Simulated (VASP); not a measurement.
Set up this calculation in VASP 6.6.1, as the native input.

```yaml
Task: single point
Functional: PBE
Potentials_or_basis: VASP PAW PBE potentials, release 64 (Ac, N)
Cutoff: 520 eV
k_mesh: 6 × 6 × 6
Occupations: gaussian, width 0.05 eV
Spin: no spin polarisation
Dipole_correction: no
Further_INCAR_settings: ALGO = Normal; EDIFF = 1e-06; NBANDS = 15
```

The structure of AcN lies in POSCAR:

```
AcN
1.0
    0.0000000000      3.0476473840      3.0476473840
    3.0476473840      0.0000000000      3.0476473840
    3.0476473840      3.0476473840      0.0000000000
Ac N
1 1
Direct
    0.0000000000      0.0000000000      0.0000000000
    0.2500000000      0.2500000000      0.2500000000
```

The cell comes from a database or a generator and needn't be the stable form of this composition.

One way to write it, as run:

INCAR

```
PREC     = Accurate       # precision mode
ENCUT    = 520            # plane-wave cutoff, eV
EDIFF    = 1E-6           # SCF threshold, eV
ISMEAR   = 0              # smearing method
SIGMA    = 0.05           # smearing width, eV
LREAL    = False          # projectors in reciprocal space
LASPH    = True           # aspherical terms in the spheres
NELM     = 60             # most SCF steps
ALGO     = Normal         # electronic algorithm
ISIF     = 2              # what is computed and relaxed
LWAVE    = False          # write WAVECAR
LCHARG   = True           # write CHGCAR
GGA      = PE             # functional
LELF     = True           # ELF
LVHAR    = True         
NBANDS   = 15             # bands
```

KPOINTS

```
regular mesh
0
Gamma
  6 6 6
```

Potentials or basis: VASP PAW PBE potentials, release 64 (Ac, N).

The run is started by

```sh
$ cat potpaw_PBE.64/Ac/POTCAR potpaw_PBE.64/N/POTCAR > POTCAR
$ mpirun -np 1 vasp_std > vasp.out
```

It gave:

The pressure is -7.6 GPa and the band gap on the k mesh is 0.17 eV, indirect (least direct gap 1.64 eV).

Caveat: spin-orbit coupling is left out, which moves the levels of the heavy elements.

Wall time 20 s on 1 thread of Intel(R) Xeon(R) 6975P-C (Granite Rapids) (shared host), peak memory 0.18 GiB.
